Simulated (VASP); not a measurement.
Given:

```
CELL_PARAMETERS angstrom
      7.24888     0.00000     0.00000
      0.00000     7.24888     0.00000
      0.00000     0.00000     7.24888
ATOMIC_POSITIONS crystal
  B  0.50543 0.99768 0.00444
  B  0.75041 0.24888 0.99772
  B  0.75025 0.00109 0.25201
  B  0.00000 0.00000 0.00000
  B  0.25289 0.25057 0.99481
  B  0.50301 0.50684 0.99662
  B  0.75000 0.75000 0.00000
  B  0.24870 0.00677 0.24932
  B  0.74701 0.49571 0.24960
  B  0.49766 0.00476 0.50159
  B  0.74559 0.25164 0.49967
  B  0.75000 0.00000 0.75000
  B  0.00000 0.50000 0.00000
  B  0.25000 0.75000 0.00000
  B  0.00000 0.25000 0.25000
  B  0.24987 0.49359 0.24745
  B  0.50000 0.75000 0.25000
  B  0.00000 0.00000 0.50000
  B  0.25233 0.25606 0.50396
  B  0.50438 0.49327 0.50069
  B  0.75000 0.75000 0.50000
  B  0.25000 0.00000 0.75000
  B  0.50000 0.25000 0.75000
  B  0.75000 0.50000 0.75000
  B  0.00000 0.75000 0.25000
  B  0.00000 0.50000 0.50000
  B  0.25000 0.75000 0.50000
  B  0.00000 0.25000 0.75000
  B  0.25000 0.50000 0.75000
  B  0.50000 0.75000 0.75000
  B  0.00000 0.75000 0.75000
  N  0.61866 0.11957 0.12632
  N  0.87670 0.37414 0.12826
  N  0.88178 0.12942 0.37380
  N  0.12802 0.12918 0.12827
  N  0.38133 0.37366 0.12108
  N  0.62737 0.62637 0.12801
  N  0.87500 0.87500 0.12500
  N  0.37326 0.12790 0.36923
  N  0.87500 0.62500 0.37500
  N  0.63033 0.13159 0.62966
  N  0.87500 0.37500 0.62500
  N  0.87500 0.12500 0.87500
  N  0.12500 0.62500 0.12500
  N  0.37500 0.87500 0.12500
  N  0.11970 0.37791 0.37091
  N  0.38002 0.62581 0.37565
  N  0.62500 0.87500 0.37500
  N  0.12500 0.12500 0.62500
  N  0.37846 0.37496 0.61867
  N  0.62500 0.62500 0.62500
  N  0.87500 0.87500 0.62500
  N  0.37500 0.12500 0.87500
  N  0.62500 0.37500 0.87500
  N  0.87500 0.62500 0.87500
  N  0.12500 0.87500 0.37500
  N  0.12500 0.62500 0.62500
  N  0.37500 0.87500 0.62500
  N  0.12500 0.37500 0.87500
  N  0.37500 0.62500 0.87500
  N  0.62500 0.87500 0.87500
  N  0.12500 0.87500 0.87500
  C  0.62359 0.37875 0.37866
```
Cell charge -1.

These are PBE GGA, VASP's PBE PAW potentials (set 64) (plane waves; VASP) values and carry that method's errors. Numerical set-up: PREC = Normal, LREAL = Auto, ISYM = 0, NELECT = 253.0, EDIFF = 1E-5, 400 eV cut-off, 1×1×1 Γ-centred mesh, Gaussian smearing of 0.050 eV, potentials B N C. Starting moments (MAGMOM): 63*0.0159. The cell's moment is fixed (NUPDOWN = 1).

The cell is charged, with a uniform compensating background. The supercell is sampled at Γ alone, which is coarse: total energies, pressure and levels can be off, energies of defects by several tenths of an eV.

### Question
The ions are relaxed. Which structure does the run end with?

### Answer

```
CELL_PARAMETERS angstrom
      7.24888     0.00000     0.00000
      0.00000     7.24888     0.00000
      0.00000     0.00000     7.24888
ATOMIC_POSITIONS crystal
  B  0.50266 0.00451 0.00398
  B  0.74944 0.24869 0.00144
  B  0.74933 0.00204 0.24815
  B  0.00160 0.00088 0.00044
  B  0.25448 0.25270 0.00401
  B  0.49863 0.49943 0.00145
  B  0.75031 0.75073 0.99891
  B  0.25468 0.00465 0.25230
  B  0.74918 0.49914 0.24274
  B  0.49862 0.00197 0.49900
  B  0.74916 0.24321 0.49880
  B  0.75039 0.99936 0.75028
  B  0.00076 0.50038 0.99894
  B  0.25086 0.75157 0.00043
  B  0.00092 0.25040 0.25000
  B  0.25206 0.49931 0.24816
  B  0.50041 0.75090 0.24998
  B  0.00079 0.99939 0.49987
  B  0.25210 0.24858 0.49894
  B  0.49321 0.49922 0.49881
  B  0.74959 0.75037 0.49903
  B  0.25085 0.00083 0.75107
  B  0.50043 0.25044 0.75049
  B  0.74955 0.49957 0.74984
  B  0.00069 0.75069 0.24884
  B  0.00042 0.49951 0.49908
  B  0.24938 0.75075 0.49988
  B  0.00069 0.24926 0.75018
  B  0.24937 0.50033 0.75033
  B  0.49925 0.75066 0.75018
  B  0.00012 0.75010 0.74967
  N  0.63826 0.11649 0.11578
  N  0.87730 0.37551 0.12220
  N  0.87723 0.12269 0.37504
  N  0.12676 0.12632 0.12589
  N  0.36649 0.38820 0.11585
  N  0.62548 0.62727 0.12220
  N  0.87748 0.87377 0.12400
  N  0.36670 0.11657 0.38773
  N  0.87562 0.62559 0.37513
  N  0.62553 0.12265 0.62690
  N  0.87562 0.37557 0.62514
  N  0.87756 0.12448 0.87328
  N  0.12377 0.62753 0.12402
  N  0.37632 0.87672 0.12584
  N  0.12531 0.37514 0.37473
  N  0.37269 0.62728 0.37503
  N  0.62520 0.87529 0.37472
  N  0.12376 0.12445 0.62702
  N  0.37269 0.37551 0.62687
  N  0.62562 0.62564 0.62512
  N  0.87528 0.87438 0.62477
  N  0.37626 0.12629 0.87620
  N  0.62522 0.37524 0.87476
  N  0.87523 0.62526 0.87392
  N  0.12396 0.87396 0.37596
  N  0.12439 0.62525 0.62482
  N  0.37446 0.87373 0.62704
  N  0.12386 0.37642 0.87348
  N  0.37447 0.62753 0.87330
  N  0.62641 0.87391 0.87342
  N  0.12568 0.87569 0.87525
  C  0.63616 0.38618 0.38579
```
Cell charge -1. The cell ends with 1.00 μB, on the first 30 sites -0.01 0.00 0.00 0.00 -0.01 0.00 0.00 -0.01 0.00 0.00 0.00 0.00 0.00 0.00 0.00 0.00 0.00 0.00 0.00 0.00 0.00 0.00 0.00 0.00 0.00 0.00 0.00 0.00 0.00 0.00 μB.

### Question
How much energy does the relaxation gain?

### Answer
The energy (σ→0) changes by -34.8 meV/atom, in 16 ionic steps.

The cell is a supercell with a defect, built from BN (zinc blende): C_N-vac_B, charge -1.
